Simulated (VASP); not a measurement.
Here is the system:

```
CELL_PARAMETERS angstrom
      1.82617    -3.16302     0.00000
      1.82617     3.16302     0.00000
      0.00000     0.00000     6.35978
ATOMIC_POSITIONS crystal
  Sn 0.00000 0.00000 0.00000
  S  0.33333 0.66667 0.22927
  S  0.66667 0.33333 0.77073
```

Level of theory: MS2 meta-GGA, VASP's PBE PAW potentials (set 64) (plane waves; VASP 6.6.1). Settings: 520 eV cut-off, 8×8×4 Γ-centred mesh, tetrahedra with Blöchl corrections, potentials Sn_d S.

The path is coarsely sampled, so an indirect gap can come out somewhat too large. Unless said otherwise, spin-orbit coupling is left out, though it shifts the bands of the heavy elements here.

Question: Estimate the energy per atom (σ→0), band gap (over mesh and band path) with the smallest direct gap where there is one.

Answer: 
```json
{
  "band gap (over mesh and band path)": "2.02 eV",
  "smallest direct gap (over mesh and band path)": "2.30 eV",
  "energy per atom (σ→0)": "-6418 meV/atom"
}
```

The absolute energy has meaning only against runs of the same code, potentials and settings.

The compound is SnS2 in the 1T layered structure. It was relaxed first, which changed the volume by +8 %.
